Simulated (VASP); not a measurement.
# TiSn (C2/m) in VASP: settings compared

The runs below take TiSn through relaxation of cell and atoms, single point, with PBE, r2SCAN.

Everything below comes from runs of VASP 6.6.1. Logs are shortened: lines on timing, memory, paths and dates and some standing lists are left out, and cuts for length are marked.

### 1 The structure

It takes space group C2/m (No. 12, monoclinic). Conventional cell: a = 4.822 Å, b = 4.033 Å, c = 4.108 Å, α = 90.00°, β = 95.27°, γ = 90.00°. Ti (site symmetry 2/m) is surrounded by 8 Sn at 2.88 to 3.31 Å and 4 Ti at 3.14 Å. Sn (site symmetry 2/m) is surrounded by 8 Ti at 2.88 to 3.31 Å and 4 Sn at 3.14 Å.

The cell was built by a generator and needn't be a form met in nature.

### 2 Relaxation of cell and atoms, PBE

The input, INCAR:

```
PREC = Accurate
ENCUT = 520
EDIFF = 1E-6
ISMEAR = 0
SIGMA = 0.1
LREAL = False
LASPH = True
NELM = 120
ALGO = Normal
ISIF = 3
LWAVE = False
LCHARG = False
GGA = PE
IBRION = 2
NSW = 90
EDIFFG = -0.01
KPAR = 8
```

The input, KPOINTS:

```
regular mesh
0
Gamma
  12 12 8
```

The input, POSCAR:

```
TiSn
1.0
    2.4111524900     -2.0166029600      0.0000000000
    2.4111524900      2.0166029600      0.0000000000
   -0.3775603300      0.0000000000      4.0909211300
Ti Sn
1 1
Direct
    0.5000000000      0.5000000000      0.0000000000
    0.0000000000      0.0000000000      0.5000000000
```

Potentials or basis: VASP PAW PBE potentials, release 64 (Ti_sv, Sn_d).

Run with:

```sh
$ cat potpaw_PBE.64/Ti_sv/POTCAR potpaw_PBE.64/Sn_d/POTCAR > POTCAR
$ mpirun -np 8 vasp_std > vasp.out
```

OUTCAR:

```text
PREC = Accurate
   ENCUT = 520
   EDIFF = 1E-6
   ISMEAR = 0
   LREAL = False
   LASPH = True
   NELM = 120
   ISIF = 3
   GGA = PE
   IBRION = 2
   NSW = 90
   EDIFFG = -0.01

 ion  position               nearest neighbor table
   1  0.500  0.500  0.000-   2 2.88   2 2.88   2 2.88   2 2.88   2 3.02   2 3.02   2 3.31   2 3.31

   2  0.000  0.000  0.500-   1 2.88   1 2.88   1 2.88   1 2.88   1 3.02   1 3.02   1 3.31   1 3.31

  LATTYP: Found a base centered monoclinic cell.
 ALAT       =     4.8223049800
 B/A-ratio  =     0.8363647544
 C/A-ratio  =     0.8519384712
 COS(beta)  =    -0.0919016806

  Lattice vectors:

 A1 = (   2.4111524900,  -2.0166029600,   0.0000000000)
 A2 = (   2.4111524900,   2.0166029600,   0.0000000000)
 A3 = (  -0.3775603300,   0.0000000000,   4.0909211300)

Analysis of symmetry for initial positions (statically):
=====================================================================
 Subroutine PRICEL returns:
 Original cell was already a primitive cell.

 Routine SETGRP: Setting up the symmetry group for a
 base centered monoclinic supercell.

 Subroutine GETGRP returns: Found  4 space group operations
 (whereof  4 operations were pure point group operations)
 out of a pool of  4 trial point group operations.

The static configuration has the point symmetry C_2h.

Analysis of symmetry for dynamics (positions and initial velocities):
=====================================================================
 Subroutine PRICEL returns:
 Original cell was already a primitive cell.

 Routine SETGRP: Setting up the symmetry group for a
 base centered monoclinic supercell.

 Subroutine GETGRP returns: Found  4 space group operations
 (whereof  4 operations were pure point group operations)
 out of a pool of  4 trial point group operations.

The dynamic configuration has the point symmetry C_2h.

 Subroutine INISYM returns: Found  4 space group operations
 (whereof  4 operations are pure point group operations),
 and found     1 'primitive' translations

----------------------------------------------------------------------------------------

                                     Primitive cell

  volume of cell :      39.7829

  direct lattice vectors                    reciprocal lattice vectors
     2.411152490 -2.016602960  0.000000000     0.207369713 -0.247941717  0.019138618
     2.411152490  2.016602960  0.000000000     0.207369713  0.247941717  0.019138618
    -0.377560330  0.000000000  4.090921130     0.000000000  0.000000000  0.244443725

  length of vectors
     3.143301422  3.143301422  4.108307132     0.323795583  0.323795583  0.244443725

  position of ions in fractional coordinates (direct lattice)
     0.500000000  0.500000000  0.000000000
     0.000000000  0.000000000  0.500000000

  ion indices of the primitive-cell ions
   primitive index   ion index
                 1           1
                 2           2

----------------------------------------------------------------------------------------

 KPOINTS: regular mesh

Automatic generation of k-mesh.
 Grid dimensions read from file:
 generate k-points for:   12   12    8

 Generating k-lattice:

  Cartesian coordinates                     Fractional coordinates (reciprocal lattice)
     0.017280809 -0.020661810  0.001594885     0.083333333 -0.000000000  0.000000000
     0.017280809  0.020661810  0.001594885    -0.000000000  0.083333333  0.000000000
     0.000000000  0.000000000  0.030555466     0.000000000  0.000000000  0.125000000

  Length of vectors
     0.026982965  0.026982965  0.030555466

  Shift w.r.t. Gamma in fractional coordinates (k-lattice)
     0.000000000  0.000000000  0.000000000

 Subroutine IBZKPT returns following result:
 ===========================================

 Found    320 irreducible k-points:

 Following reciprocal coordinates:
            Coordinates               Weight
  0.000000  0.000000  0.000000      1.000000
  0.083333  0.000000 -0.000000      4.000000
  0.166667  0.000000 -0.000000      4.000000
  0.250000  0.000000  0.000000      4.000000
  0.333333  0.000000 -0.000000      4.000000
  0.416667  0.000000  0.000000      4.000000
[... 16 lines left out ...]
  0.500000  0.166667 -0.000000      4.000000
 -0.416667  0.166667 -0.000000      4.000000
 [... further k-points ...]
   k-points           NKPTS =    320   k-points in BZ     NKDIM =    320   number of bands    NBANDS=     17
   number of dos      NEDOS =    301   number of ions     NIONS =      2
   total plane-waves  NPLWV =  18432
   dimension x,y,z NGX =    24 NGY =   24 NGZ =   32
   dimension x,y,z NGXF=    48 NGYF=   48 NGZF=   64
   ions per type =               1   1
   NGX,Y,Z   is equivalent  to a cutoff of  12.69, 12.69, 12.95 a.u.
   NGXF,Y,Z  is equivalent  to a cutoff of  25.39, 25.39, 25.90 a.u.
 SYSTEM =  unknown system
   PREC   = accura    normal or accurate (medium, high low for compatibility)
   ISTART =      0    job   : 0-new  1-cont  2-samecut
   ICHARG =      2    charge: 1-file 2-atom 10-const
   ISPIN  =      1    spin polarized calculation?
   LNONCOLLINEAR =      F non collinear calculations
   LSORBIT =      F    spin-orbit coupling
   LASPH  =      T    aspherical Exc in radial PAW
   ENCUT  =  520.0 eV  38.22 Ry    6.18 a.u.   5.84  5.84  7.64*2*pi/ulx,y,z
   NELM   =    120;   NELMIN=  2; NELMDL= -5     # of ELM steps
   EDIFF  = 0.1E-05   stopping-criterion for ELM
   LREAL  =      F    real-space projection
   EDIFFG = -.1E-01   stopping-criterion for IOM
   NSW    =     90    number of steps for IOM
   IBRION =      2    ionic relax: 0-MD 1-quasi-New 2-CG
   NFREE  =      1    steps in history (QN), initial steepest desc. (CG)
   ISIF   =      3    stress and relaxation
   ISYM   =      2    0-nonsym 1-usesym 2-fastsym
   POTIM  = 0.5000    time-step for ionic-motion
   TEBEG  =    0.0;   TEEND  =   0.0 temperature during run
   PSTRESS=    0.0 pullay stress
   NELECT =      26.0000    total number of electrons
   NUPDOWN=      -1.0000    fix difference up-down
   EMIN   =  10.00;   EMAX   =-10.00  energy-range for DOS
   EFERMI =   0.00;   METHOD = LEGACY
   ISMEAR =     0;   SIGMA  =   0.10  broadening in eV -4-tet -1-fermi 0-gaus
   EFERMI_NEDOS =   21; number of points for ismear=-14 and -15
   IALGO  =     38    algorithm
   IMIX   =      4    mixing-type and parameters
     AMIX     =   0.40;   BMIX     =  1.00
     AMIX_MAG =   1.60;   BMIX_MAG =  1.00
  volume/ion in A,a.u.               =      19.89       134.23
  Fermi-wavevector in a.u.,A,eV,Ry     =   1.420694  2.684722 27.461612  2.018372
  Thomas-Fermi vector in A             =   2.541582
   LORBIT       =      0    0 simple, 1 ext, 2 COOP (PROOUT), +10 PAW based schemes
   GGA     = PE    functional components
   LHFCALC =     F    Hartree Fock is set to
   AEXX    =    0.0000 exact exchange contribution
   IVDW    =     0    specifies the selected vdW correction
   LEPSILON=     F    determine dielectric tensor
   LRPA    =     F    only Hartree local field effects (RPA)
 conjugate gradient relaxation of ions
 non-spin polarized calculation
 Gauss-broadening in eV      SIGMA  =   0.10
  energy-cutoff  :      520.00
  volume of cell :       39.78
 maximum number of plane-waves:      1087
   NGX = 11   NGY = 11   NGZ = 15

--------------------------------------- Ionic step        1  -------------------------------------------

 number of electron      26.0000006 magnetization

 Free energy of the ion-electron system (eV)
  ---------------------------------------------------
  ext. energy  EPLUGINS =         0.00000000
  ---------------------------------------------------
  free energy    TOTEN  =       -12.11068158 eV

  energy without entropy =      -12.10278763  energy(sigma->0) =      -12.10673461

------------------------ aborting loop because EDIFF is reached ----------------------------------------

  FORCE on cell =-STRESS in cart. coord.  units (eV):
  Direction    XX          YY          ZZ          XY          YZ          ZX
  --------------------------------------------------------------------------------------
  -------------------------------------------------------------------------------------
  Total       -0.0785105     -0.0279266      0.0326650      0.0000000      0.0000000      0.0036848
  in kB       -3.1618545     -1.1246882      1.3155173      0.0000000      0.0000000      0.1483970
  external PRESSURE =      -0.9903418 kB  Pullay stress =       0.0000000 kB
[... 201 lines left out ...]
  energy  without entropy=      -12.1032695647  energy(sigma->0) =      -12.10709524

--------------------------------------- Ionic step        7  -------------------------------------------

 number of electron      26.0000007 magnetization

 Free energy of the ion-electron system (eV)
  ---------------------------------------------------
  ext. energy  EPLUGINS =         0.00000000
  ---------------------------------------------------
  free energy    TOTEN  =       -12.11093600 eV

  energy without entropy =      -12.10332759  energy(sigma->0) =      -12.10713180

 E-fermi :   9.7700     XC(G=0): -11.3922

 val. band max:        9.7696560181   @ k =  -0.2500   0.2500   0.3750
 cond. band min:       9.7762211189   @ k =  -0.2500  -0.4167   0.1250
 fundamental gap:      0.0065651009
 Fermi energy:         9.7700337621

 k-point     1 :       0.0000    0.0000    0.0000
  band No.  band energies     occupation
      1     -47.3749      2.00000
      2     -23.7741      2.00000
      3     -23.5341      2.00000
      4     -23.4567      2.00000
      5     -11.8150      2.00000
      6     -11.6334      2.00000
[... 9 lines left out ...]
     16      11.6316      0.00000
     17      14.2356      0.00000
[... 443 lines left out ...]
      1     -47.3549      2.00000
      2     -23.7529      2.00000
      3     -23.6658      2.00000
      4     -23.5247      2.00000
      5     -11.6751      2.00000
      6     -11.6042      2.00000
[... 9 lines left out ...]
     16      12.2935      0.00000
     17      13.4826      0.00000

 [... further k-points ...]

------------------------ aborting loop because EDIFF is reached ----------------------------------------

  FORCE on cell =-STRESS in cart. coord.  units (eV):
  Direction    XX          YY          ZZ          XY          YZ          ZX
  --------------------------------------------------------------------------------------
  -------------------------------------------------------------------------------------
  Total        0.0144868      0.0026246      0.0103378      0.0000000      0.0000000      0.0022314
  in kB        0.5846015      0.1059114      0.4171728      0.0000000      0.0000000      0.0900456
  external PRESSURE =       0.3692285 kB  Pullay stress =       0.0000000 kB
[... 17 lines left out ...]
  FREE ENERGIE OF THE ION-ELECTRON SYSTEM (eV)
  ---------------------------------------------------
  free  energy   TOTEN  =       -12.1109359981 eV

  energy  without entropy=      -12.1033275936  energy(sigma->0) =      -12.10713180

 reached required accuracy - stopping structural energy minimisation
```

Wall time 45 s (8 MPI ranks of Intel Xeon Platinum 8559C (Emerald Rapids), shared host); peak memory 0.35 GiB.

Results:

| Item | Value |
| --- | --- |
| Free energy | -12.1109 eV |
| Relaxed volume | 19.85 Å³/atom |
| Relaxed cell | a = 3.133 Å, b = 3.133 Å, c = 4.123 Å, α = 93.97°, β = 93.97°, γ = 80.03° |
| Space group after relaxing (to 0.05 Å) | C2/m (No. 12) |
| Energy gained by relaxing | 0.1 meV/atom |
| Ionic steps | 7 |
| Pressure after relaxing | 0.0 GPa |
| Band gap on the k mesh | none (metal or under the smearing width) |

Step by step:
```tsv
step	energy change (eV)	largest force (eV/Å)	pressure (GPa)	volume (Å³)
1	0.0000	0.0000	-0.10	39.78
2	-0.0001	0.0000	0.08	39.71
3	-0.0002	0.0000	0.11	39.68
4	-0.0002	0.0000	0.29	39.62
5	-0.0002	0.0000	0.20	39.66
6	-0.0002	0.0000	0.10	39.68
7	-0.0003	0.0000	0.04	39.70
```

Final structure:
```yaml
crystal:
  lattice:
    - [2.39978, -2.01469, 0.00082]
    - [2.39978, 2.01469, 0.00082]
    - [-0.37438, 0.00000, 4.10583]
  atoms:
    - { symbol: Ti, position: [0.50000, 0.50000, 0.00000] }
    - { symbol: Sn, position: [0.00000, 0.00000, 0.50000] }
```

Levels at points of the mesh, in eV from the Fermi level:
```csv
k point,band 11,band 12,band 13,band 14,band 15,band 16
"(0.00, 0.00, 0.00)",-1.62,-1.35,-0.71,1.13,1.48,1.86
"(0.50, 0.00, 0.00)",-5.69,-2.17,-0.77,1.00,1.31,2.86
"(0.50, 0.50, 0.00)",-3.61,-1.44,-0.83,-0.22,0.11,2.18
"(0.00, 0.00, 0.50)",-5.94,-0.72,0.17,0.31,1.01,1.84
"(0.50, 0.00, 0.50)",-4.35,-2.65,-1.39,0.99,1.22,1.28
"(0.50, 0.50, 0.50)",-3.82,-2.98,-2.77,1.12,2.09,2.65
```

### 3 Relaxation of cell and atoms, PBE

This run uses another cell than the first one, of 19.85 Å³/atom, 0.998 times its volume.

INCAR: that of step 2 with these lines changed.

```diff
@@ -2,3 +2,3 @@
 ENCUT = 520
-EDIFF = 1E-6
+EDIFF = 1E-7
 ISMEAR = 0
@@ -14,4 +14,5 @@
 IBRION = 2
-NSW = 90
-EDIFFG = -0.01
+NSW = 60
+EDIFFG = -0.005
+POTIM = 0.3
 KPAR = 8
```

KPOINTS is that of step 2.

The input, POSCAR:

```
TiSn                                    
1.0
    2.3997777296     -2.0146897508      0.0008240794
    2.3997777296      2.0146897508      0.0008240794
   -0.3743798997      0.0000000000      4.1058335685
  Ti              Sn            
     1     1
Direct
     0.5000000000000000    0.5000000000000000    0.0000000000000000
     0.0000000000000000    0.0000000000000000    0.5000000000000000
```

Potentials or basis: VASP PAW PBE potentials, release 64 (Ti_sv, Sn_d).

Run with:

```sh
$ cat potpaw_PBE.64/Ti_sv/POTCAR potpaw_PBE.64/Sn_d/POTCAR > POTCAR
$ mpirun -np 8 vasp_std > vasp.out
```

It took 19 s on 8 MPI ranks of Intel Xeon Platinum 8559C (Emerald Rapids), shared host; peak memory 0.34 GiB.

Results (log left out):

```
Free energy                            : -12.1109 eV
Relaxed volume                         : 19.86 Å³/atom
Relaxed cell                           : a = 3.134 Å, b = 3.134 Å, c = 4.124 Å, α = 93.97°, β = 93.97°, γ = 80.02°
Space group after relaxing (to 0.05 Å) : C2/m (No. 12)
Energy gained by relaxing              : 0.0 meV/atom
Ionic steps                            : 2
Pressure after relaxing                : 0.0 GPa
Band gap on the k mesh                 : none (metal or under the smearing width)
```

Final structure:
```
Ti Sn
1.0
     2.40024   -2.01478    0.00090
     2.40024    2.01478    0.00090
    -0.37432    0.00000    4.10652
Ti Sn
1 1
Cartesian
  2.4002 0.0000 0.0009
  2.2131 -2.0148 2.0542
```

Levels at points of the mesh, in eV from the Fermi level:
```
           k point  band 11  band 12  band 13  band 14  band 15  band 16
(0.00, 0.00, 0.00)    -1.62    -1.35    -0.71     1.13     1.48     1.86
(0.50, 0.00, 0.00)    -5.69    -2.17    -0.77     1.00     1.31     2.86
(0.50, 0.50, 0.00)    -3.61    -1.44    -0.83    -0.22     0.11     2.18
(0.00, 0.00, 0.50)    -5.94    -0.72     0.17     0.31     1.01     1.84
(0.50, 0.00, 0.50)    -4.35    -2.65    -1.39     0.99     1.22     1.28
(0.50, 0.50, 0.50)    -3.82    -2.98    -2.77     1.12     2.09     2.65
```

[end of part 1 of 2]
